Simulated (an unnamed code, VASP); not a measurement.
# Cross-check of C ((11,0) C nanotube) between VASP and the unnamed code

Aim: how closely do two programs agree when they are given the same cell, functional and k mesh? Of the first pair: The structure shown is the start of the unnamed-code relaxation below; VASP solves that cell, so the two are compared at the walk's first step.

Program: the unnamed code. Level of theory: plane waves, with VASP 6.6.1 beside it; PBE. Results are calculated unless marked as measured.

## (1) The structure

The cell holds 44 atoms: 44 C. Its edges and angles: a = 15.412 Å, b = 15.324 Å, c = 4.260 Å, α = 90.0°, β = 90.0°, γ = 90.0°. Vacuum lies along a and b. The structure's axis is c.

## (2) the unnamed code: relaxation, PBE

The unnamed code runs on its default PAW (the set named soft_2) files.

The two programs are compared at the cell with which this relaxation starts, whose forces are those of its first step.

Input file input.yaml:

```yaml
crystal:
  lattice:
    - [15.412, 0.0, 0.0]
    - [0.0, 15.324, 0.0]
    - [0.0, 0.0, 4.26]
  atoms:
    - { symbol: C, position: [0.231924367, 0.579167139, 0.0] }
    - { symbol: C, position: [0.231924367, 0.420839522, 0.0] }
    - { symbol: C, position: [0.317033987, 0.712360807, 0.0] }
    - { symbol: C, position: [0.317033987, 0.287645854, 0.0] }
    - { symbol: C, position: [0.460231524, 0.778132477, 0.0] }
    - { symbol: C, position: [0.460231524, 0.221874184, 0.0] }
    - { symbol: C, position: [0.616052772, 0.755600107, 0.0] }
    - { symbol: C, position: [0.616052772, 0.244406554, 0.0] }
    - { symbol: C, position: [0.735025585, 0.651917567, 0.0] }
    - { symbol: C, position: [0.735025585, 0.348089094, 0.0] }
    - { symbol: C, position: [0.779376937, 0.500003331, 0.0] }
    - { symbol: C, position: [0.231924367, 0.579167139, 0.333333333] }
    - { symbol: C, position: [0.231924367, 0.420839522, 0.333333333] }
    - { symbol: C, position: [0.317033987, 0.712360807, 0.333333333] }
    - { symbol: C, position: [0.317033987, 0.287645854, 0.333333333] }
    - { symbol: C, position: [0.460231524, 0.778132477, 0.333333333] }
    - { symbol: C, position: [0.460231524, 0.221874184, 0.333333333] }
    - { symbol: C, position: [0.616052772, 0.755600107, 0.333333333] }
    - { symbol: C, position: [0.616052772, 0.244406554, 0.333333333] }
    - { symbol: C, position: [0.735025585, 0.651917567, 0.333333333] }
    - { symbol: C, position: [0.735025585, 0.348089094, 0.333333333] }
    - { symbol: C, position: [0.779376937, 0.500003331, 0.333333333] }
    - { symbol: C, position: [0.220607319, 0.500003331, 0.5] }
    - { symbol: C, position: [0.26495867, 0.651917567, 0.5] }
    - { symbol: C, position: [0.26495867, 0.348089094, 0.5] }
    - { symbol: C, position: [0.383931484, 0.755600107, 0.5] }
    - { symbol: C, position: [0.383931484, 0.244406554, 0.5] }
    - { symbol: C, position: [0.539752732, 0.778132477, 0.5] }
    - { symbol: C, position: [0.539752732, 0.221874184, 0.5] }
    - { symbol: C, position: [0.682950269, 0.712360807, 0.5] }
    - { symbol: C, position: [0.682950269, 0.287645854, 0.5] }
    - { symbol: C, position: [0.768059889, 0.579167139, 0.5] }
    - { symbol: C, position: [0.768059889, 0.420839522, 0.5] }
    - { symbol: C, position: [0.220607319, 0.500003331, 0.833333333] }
    - { symbol: C, position: [0.26495867, 0.651917567, 0.833333333] }
    - { symbol: C, position: [0.26495867, 0.348089094, 0.833333333] }
    - { symbol: C, position: [0.383931484, 0.755600107, 0.833333333] }
    - { symbol: C, position: [0.383931484, 0.244406554, 0.833333333] }
    - { symbol: C, position: [0.539752732, 0.778132477, 0.833333333] }
    - { symbol: C, position: [0.539752732, 0.221874184, 0.833333333] }
    - { symbol: C, position: [0.682950269, 0.712360807, 0.833333333] }
    - { symbol: C, position: [0.682950269, 0.287645854, 0.833333333] }
    - { symbol: C, position: [0.768059889, 0.579167139, 0.833333333] }
    - { symbol: C, position: [0.768059889, 0.420839522, 0.833333333] }
kpoints:
  mp_grid: { grid: [1, 1, 19] }
scf:
  occupations: { method: fermi_dirac, width: 0.05 }
hamiltonian:
  xc: pbe
relax:
  cell: { fix: [a, b, alpha, beta, gamma] }
  max_steps: 45
  f_tol: 0.03
```

The run is started by

```bash
$ dft run input.yaml --threads 4 --pin off --max-ram 16384MiB --backend cpu --events-out ev --progress --plain --runs-dir out
```

Numbers of over 12 decimals in the logs are rounded to 6 here.

What it wrote:

```text
Engine: dft, aarch64-unknown-linux-gnu
Pseudopotentials: kind: paw
Pseudopotential: C, paw, valence charge 4, recommended cutoff 420 eV (normal), C.paw
Functional definition: PBE
  parameter kappa = 0.804
  parameter beta = 0.066725
  exchange = pbe_x(kappa = kappa, mu = beta*pi^2/3)
  correlation = pbe_c(beta = beta)
Crystal: 44 atoms, lattice volume = 1006.099 Å³
Basis set: ecut = 420 eV, 19587 PW (Γ), exchange–correlation on 216×216×60 points (8 copies of the dense FFT grid, shifted against one another)
Bands: 132, of which v1, the nominal top of the filled ones, is band 88 counted from 1 (87 counted from 0)
Symmetry: 8 space group operations
Space group: Pmma (ITA 51), of the structure as read, at distance tolerance 1.0e-4 Å
k-points: 10 of 19
Non-local potential: C, projectors of the file, l = 0: 2, l = 1: 2, l = 2: 1
PAW form: soft (Blöchl's): semilocal exchange-correlation on the pseudo side does not see the compensation charge
PAW one-centre angular grid: C, 110 points (default); XC on 64 Gauss nodes
Initial density: superposition of atomic densities (neutral atoms: chi_scale 0, normalization atom), corrected by the library's trained network
Initial wavefunctions: pseudopotential atomic-orbital guess
Functional: x = pbe(κ = 0.804, μ = 0.219515), c = pbe(β = 0.066725)
SCF iter   1: F=—  HF=-11036.684996 eV  |F-HF|=—  |Δ(HF+E_count)|=         —  Δρ=2.61e-3  dr2=9.51e-2  ethr=1.77e-3  ⟨swp⟩=12.1  Hψ=8717  notcnv=0  defer=226
preconditioner: auto → Resta (q_TF=auto, 2.040 Å⁻¹)  ε∞=2.2  [insulator: Δε(μ)=0.799 eV  Ē_g=14.393 eV  σ=0.050 eV  W_gap=1.00  n_scr=144 (ndim 8)  ℏωp=15.5 eV  f_vac=0.584  D(μ)=0.00/eV (n_scr^D=0)  ε∞_Penn≈2.2  vacuum switching on, ρ_ref=1.5e-2 e/Å³]
SCF iter   2: F=—  HF=-11036.693226 eV  |F-HF|=—  |Δ(HF+E_count)|=   8.23e-3  Δρ=1.30e-3  dr2=1.19e-2  ethr=5.40e-5  ⟨swp⟩=2.0  Hψ=2067  notcnv=0  defer=321
SCF iter   3: F=—  HF=-11036.698998 eV  |F-HF|=—  |Δ(HF+E_count)|=   5.77e-3  Δρ=4.19e-4  dr2=1.30e-3  ethr=6.78e-6  ⟨swp⟩=2.2  Hψ=1478  notcnv=0  defer=321
SCF iter   4: F=—  HF=-11036.703676 eV  |F-HF|=—  |Δ(HF+E_count)|=   4.68e-3  Δρ=6.09e-5  dr2=3.13e-5  ethr=7.41e-7  ⟨swp⟩=3.0  Hψ=2092  notcnv=0  defer=321
SCF iter   5: F=—  HF=-11036.704195 eV  |F-HF|=—  |Δ(HF+E_count)|=   5.20e-4  Δρ=2.54e-5  dr2=2.51e-5  ethr=1.78e-8  ⟨swp⟩=2.0  Hψ=1909  notcnv=0  defer=323
SCF iter   6: F=—  HF=-11036.704190 eV  |F-HF|=—  |Δ(HF+E_count)|=   5.06e-6  Δρ=7.49e-6  dr2=9.22e-7  ethr=1.42e-8  ⟨swp⟩=2.0  Hψ=1547  notcnv=0  defer=323
SCF iter   7: F=—  HF=-11036.704191 eV  |F-HF|=—  |Δ(HF+E_count)|=   7.45e-7  Δρ=3.47e-6  dr2=2.97e-7  ethr=5.68e-11  ⟨swp⟩=5.0  Hψ=4473  notcnv=0
SCF iter   8: F=-11036.704191 eV  HF=-11036.704191 eV  |F-HF|=2.58e-8  |Δ(HF+E_count)|=   2.70e-7  Δρ=1.05e-6  dr2=7.36e-9  ethr=5.68e-11  ⟨swp⟩=4.0  Hψ=3789  notcnv=0
SCF 1 converged in 8 iterations: F = -11036.704191 eV  dr2 = 7.36e-9
  greatest PAW one-centre occupation: 0.675 electrons in one spin orbital (limit 2), on the C atom at site 38 (counted from 0), in its partial waves of l = 0
relax step   1: F+E_penalty+E_count = -11036.70419128 eV  Δ(F+E_penalty+E_count) = +0.000e0 eV  max|allowed force component| = 2.543e-1 eV/Å  Δτ_max = 0.0000 Å  P = +1.969 GPa  Ω = 1006.099 Å³  fix = [a, b, alpha, beta, gamma]  reactions: a +2.203, b +2.203 GPa  (8 SCF iters, dr2 threshold 1.00e-7 eV, accepted)
Crystal: 44 atoms, lattice volume = 1007.338 Å³
Basis set: ecut = 420 eV, 19619 PW (Γ), exchange–correlation on 216×216×60 points (8 copies of the dense FFT grid, shifted against one another)
Initial density: handed on by an earlier stage of this run
Initial wavefunctions: those handed on with the density
iter 1 solved again at ethr=2.67e-4 eV; its pass at ethr=3.10e-3 eV (dr2=4.70e-1 eV) is discarded
SCF iter   1: F=—  HF=-11036.975291 eV  |F-HF|=—  |Δ(HF+E_count)|=         —  Δρ=7.29e-3  dr2=4.61e-1  ethr=2.67e-4  ⟨swp⟩=5.8  Hψ=5814  notcnv=0  defer=1
preconditioner: auto → Resta (q_TF=auto, 2.040 Å⁻¹)  ε∞=2.2  [insulator: Δε(μ)=0.864 eV  Ē_g=14.184 eV  σ=0.050 eV  W_gap=1.00  n_scr=144 (ndim 8)  ℏωp=15.5 eV  f_vac=0.582  D(μ)=0.00/eV (n_scr^D=0)  ε∞_Penn≈2.2  vacuum switching on, ρ_ref=1.5e-2 e/Å³]
SCF iter   2: F=—  HF=-11036.847077 eV  |F-HF|=—  |Δ(HF+E_count)|=   1.28e-1  Δρ=2.76e-3  dr2=3.34e-2  ethr=2.62e-4  ⟨swp⟩=4.6  Hψ=2568  notcnv=0  defer=31
SCF iter   3: F=—  HF=-11036.840231 eV  |F-HF|=—  |Δ(HF+E_count)|=   6.85e-3  Δρ=9.10e-4  dr2=4.81e-3  ethr=1.90e-5  ⟨swp⟩=2.3  Hψ=1772  notcnv=0  defer=32
SCF iter   4: F=—  HF=-11036.839279 eV  |F-HF|=—  |Δ(HF+E_count)|=   9.52e-4  Δρ=5.78e-5  dr2=2.83e-5  ethr=2.73e-6  ⟨swp⟩=2.0  Hψ=1696  notcnv=0  defer=32
SCF iter   5: F=—  HF=-11036.839741 eV  |F-HF|=—  |Δ(HF+E_count)|=   4.62e-4  Δρ=1.91e-5  dr2=2.06e-5  ethr=2.50e-9  ⟨swp⟩=5.0  Hψ=4740  notcnv=0
[...]
SCF iter   4: F=—  HF=-11036.860339 eV  |F-HF|=—  |Δ(HF+E_count)|=   1.96e-7  Δρ=2.90e-7  dr2=1.57e-9  ethr=1.21e-11  ⟨swp⟩=2.0  Hψ=1481  notcnv=0  defer=14
SCF iter   5: F=-11036.860339 eV  HF=-11036.860339 eV  |F-HF|=4.11e-10  |Δ(HF+E_count)|=   2.89e-9  Δρ=1.36e-7  dr2=9.20e-11  ethr=1.00e-12  ⟨swp⟩=4.0  Hψ=3791  notcnv=0
SCF 5 converged in 5 iterations: F = -11036.860339 eV  dr2 = 9.20e-11
  greatest PAW one-centre occupation: 0.671 electrons in one spin orbital (limit 2), on the C atom at site 43 (counted from 0), in its partial waves of l = 0
relax step   5: F+E_penalty+E_count = -11036.86033893 eV  Δ(F+E_penalty+E_count) = -2.675e-3 eV  max|allowed force component| = 1.404e-3 eV/Å  Δτ_max = 0.0000 Å  P = -0.002 GPa  Ω = 1008.442 Å³  fix = [a, b, alpha, beta, gamma]  reactions: a -0.003, b -0.001 GPa  stress off target by 3.75e-3 GPa on what of the cell is left free  SCF on the basis re-selected at this cell (its energy is not comparable with the rows above)  (5 SCF iters)
basis re-selected at this cell: Δ(F+E_penalty+E_count) = -2.675e-3 eV, ΔP = +0.006 GPa vs the last step (what re-selecting the basis moved, of the pressure what is left beyond the Pulay correction that the steps carried, after the strain that the cell walked since its last selection, with what the two solves' SCF thresholds leave and, on support functions, any second-order correction that the steps lacked; it is no m [...]
SCF converged after 5 iterations
Free energy (F): -11036.860339 eV
Harris-Foulkes:  -11036.860339 eV  (|F-HF|=4.11e-10)
Internal energy: -11036.860308 eV  (E = F + TS)
E sigma→0 (E₀):  -11036.860323 eV
Entropy (-TS):   -0.000031 eV (-0.001 meV/atom)
Fermi energy:    0.155667 eV
--- Per-component energies (eV) ---
  E_band       = -1599.770416
  E_kinetic    = 3992.381133
  E_local      = -34530.714453  (includes V_loc(G=0)·N_el)
  E_nonlocal   = 1199.675772
  E_hartree    = 15323.609716
  E_xc         = -2108.431994
  E_vxc        = -2609.999557  (∫ρ·V_xc dr)
  E_paw        = -4370.309742  (= ΣΔE_a)
  E_vpaw       = -298.333749  (= ΣTr[D̂ρ^β])
  E_aug_tail   = 0.000328  (compensation charges beyond the density's cutoff)
  E_ewald      = 9456.928932
  E_smearing   = -0.000031  (= −TS)
  E_closure    = -0.000000  (closes the sum)
  Σ components = -11036.860339   (vs F -11036.860339, Δ=0.00e0)
--- Forces (eV/Å), atoms counted from 1 ---
  atom   1  C     -0.00004953     0.00003347    -0.00128394
  atom   2  C     -0.00004953    -0.00003347    -0.00128394
  atom   3  C      0.00005857     0.00007353    -0.00133671
  atom   4  C      0.00005857    -0.00007353    -0.00133671
  atom   5  C      0.00001848     0.00004272    -0.00136441
  atom   6  C      0.00001848    -0.00004272    -0.00136441
  atom   7  C     -0.00004776     0.00006407    -0.00140418
  atom   8  C     -0.00004776    -0.00006407    -0.00140418
  atom   9  C      0.00000106     0.00009967    -0.00130056
  atom  10  C      0.00000106    -0.00009967    -0.00130056
  atom  11  C      0.00003656     0.00000000    -0.00128808
  atom  12  C     -0.00004953     0.00003347     0.00128394
  atom  13  C     -0.00004953    -0.00003347     0.00128394
  atom  14  C      0.00005857     0.00007353     0.00133671
  atom  15  C      0.00005857    -0.00007353     0.00133671
  atom  16  C      0.00001848     0.00004272     0.00136441
  atom  17  C      0.00001848    -0.00004272     0.00136441
  atom  18  C     -0.00004776     0.00006407     0.00140418
  atom  19  C     -0.00004776    -0.00006407     0.00140418
  atom  20  C      0.00000106     0.00009967     0.00130056
  atom  21  C      0.00000106    -0.00009967     0.00130056
  atom  22  C      0.00003656     0.00000000     0.00128808
  atom  23  C     -0.00003656     0.00000000    -0.00128808
  atom  24  C     -0.00000106     0.00009967    -0.00130056
[...]
atom  37  C      0.00004776     0.00006407     0.00140418
  atom  38  C      0.00004776    -0.00006407     0.00140418
  atom  39  C     -0.00001848     0.00004272     0.00136441
  atom  40  C     -0.00001848    -0.00004272     0.00136441
  atom  41  C     -0.00005857     0.00007353     0.00133671
  atom  42  C     -0.00005857    -0.00007353     0.00133671
  atom  43  C      0.00004953     0.00003347     0.00128394
  atom  44  C      0.00004953    -0.00003347     0.00128394
  max |Σ_I F_I| component: 1.73e-18 eV/Å
--- Stress (GPa, compression-positive) ---
       -0.002682       0.000000      -0.000000
        0.000000      -0.000649      -0.000000
       -0.000000      -0.000000      -0.003746
  P = ⅓ Tr σ = -0.0024 GPa (-0.024 kbar)
--- Relaxed structure (4 steps of the walk, 4 accepted, 1 SCFs on fresh bases) ---
  F+E_penalty+E_count = -11036.86033893 eV   max|allowed force component| = 1.404e-3 eV/Å   (the final SCF, on the basis selected at the relaxed cell)
  cell:  # Å, volume = 1008.4417 Å³
    - [15.412, 0.0, 0.0]
    - [0.0, 15.324, 0.0]
    - [0.0, 0.0, 4.269919]
  atoms:
    - { symbol: C, position: [0.229235, 0.579958, 0.000342592] }
    - { symbol: C, position: [0.229235, 0.420042, 0.000342592] }
    - { symbol: C, position: [0.315206, 0.714483, 0.000341718] }
    - { symbol: C, position: [0.315206, 0.285517, 0.000341718] }
    - { symbol: C, position: [0.459840, 0.780918, 0.00034285] }
    - { symbol: C, position: [0.459840, 0.219082, 0.00034285] }
    - { symbol: C, position: [0.617225, 0.758157, 0.000342175] }
    - { symbol: C, position: [0.617225, 0.241843, 0.000342175] }
    - { symbol: C, position: [0.737395, 0.653436, 0.000343155] }
    - { symbol: C, position: [0.737395, 0.346564, 0.000343155] }
    - { symbol: C, position: [0.782197, 0.5, 0.000341765] }
    - { symbol: C, position: [0.229235, 0.579958, 0.332991] }
    - { symbol: C, position: [0.229235, 0.420042, 0.332991] }
    - { symbol: C, position: [0.315206, 0.714483, 0.332992] }
    - { symbol: C, position: [0.315206, 0.285517, 0.332992] }
    - { symbol: C, position: [0.459840, 0.780918, 0.332990] }
    - { symbol: C, position: [0.459840, 0.219082, 0.332990] }
    - { symbol: C, position: [0.617225, 0.758157, 0.332991] }
    - { symbol: C, position: [0.617225, 0.241843, 0.332991] }
    - { symbol: C, position: [0.737395, 0.653436, 0.332990] }
    - { symbol: C, position: [0.737395, 0.346564, 0.332990] }
    - { symbol: C, position: [0.782197, 0.5, 0.332992] }
    - { symbol: C, position: [0.217803, 0.5, 0.500342] }
    - { symbol: C, position: [0.262605, 0.653436, 0.500343] }
[...]
- { symbol: C, position: [0.382775, 0.758157, 0.832991] }
    - { symbol: C, position: [0.382775, 0.241843, 0.832991] }
    - { symbol: C, position: [0.540160, 0.780918, 0.832990] }
    - { symbol: C, position: [0.540160, 0.219082, 0.832990] }
    - { symbol: C, position: [0.684794, 0.714483, 0.832992] }
    - { symbol: C, position: [0.684794, 0.285517, 0.832992] }
    - { symbol: C, position: [0.770765, 0.579958, 0.832991] }
    - { symbol: C, position: [0.770765, 0.420042, 0.832991] }
```

Elapsed: 2.1 min, on 4 threads of Arm Neoverse V2, shared host; peak memory 3.6 GiB.

(Continued in part 2 of 2.)

[Lines on the potential files, build, host, timing and source positions are cut from VASP's logs without a mark.]

[Logs are printed without paths, hosts, clocks, repeated set-up lines and the standing remarks that a program may print on its own settings, such as how far it seeks lower states.]

[Hosts, paths, dates, database ids (printed as entryN), source tags and the programs' standing remarks are cut or masked in the printed files.]

[VASP runs that did not converge can be left out without a line of their own.]
